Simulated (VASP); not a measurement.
```
Ta
1.0
    2.87488     0.00000     0.00000
    0.00000     4.69467     0.00000
    0.00000     0.00000    24.57586
Ta
7
Direct
  0.50000   0.50000   0.33457
  0.83333   0.00000   0.38971
  0.16667   0.50000   0.44486
  0.50000   0.00000   0.50000
  0.83333   0.50000   0.55514
  0.16667   0.00000   0.61029
  0.50000   0.50000   0.66543
```

Computed with PBE GGA, VASP's PBE PAW potentials (set 64) (plane waves; VASP 6.6.1). Run with PREC = Normal, EDIFF = 1E-5, 400 eV cut-off, 10×6×1 Γ-centred mesh, first-order Methfessel-Paxton smearing of 0.10 eV, potentials Ta_pv.

**Question.** The ions are relaxed. Which structure does the run end with?

**Answer.** 
```
Ta
1.0
    2.87488     0.00000     0.00000
    0.00000     4.69467     0.00000
    0.00000     0.00000    24.57586
Ta
7
Direct
  0.43933   0.50000   0.34117
  0.86144   0.00000   0.38771
  0.15704   0.50000   0.44515
  0.50000   0.00000   0.50000
  0.84296   0.50000   0.55485
  0.13856   0.00000   0.61229
  0.56067   0.50000   0.65883
```

**Question.** How much energy does the relaxation gain?

**Answer.** The energy (σ→0) changes by -38.0 meV/atom, in 20 ionic steps.

```tsv
step	E(σ→0) (eV)	max force (eV/Å)	pressure (GPa)	volume (Å³)
1	-77.8265	1.167	-3.36	331.69
2	-77.9769	0.761	-2.82	331.69
3	-78.0321	0.358	-2.12	331.69
4	-78.0511	0.255	-1.96	331.69
5	-78.0732	0.145	-1.49	331.69
6	-78.0788	0.092	-1.40	331.69
7	-78.0805	0.071	-1.33	331.69
8	-78.0806	0.079	-1.31	331.69
9	-78.0832	0.059	-1.35	331.69
10	-78.0846	0.070	-1.39	331.69
11	-78.0867	0.068	-1.39	331.69
12	-78.0869	0.095	-1.39	331.69
13	-78.0883	0.074	-1.44	331.69
14	-78.0906	0.051	-1.60	331.69
15	-78.0905	0.040	-1.58	331.69
16	-78.0905	0.045	-1.59	331.69
17	-78.0910	0.034	-1.61	331.69
18	-78.0912	0.043	-1.63	331.69
19	-78.0915	0.039	-1.62	331.69
20	-78.0922	0.024	-1.59	331.69
```

The cell is a thin slab with vacuum, built from Ta (bcc): (211) face.
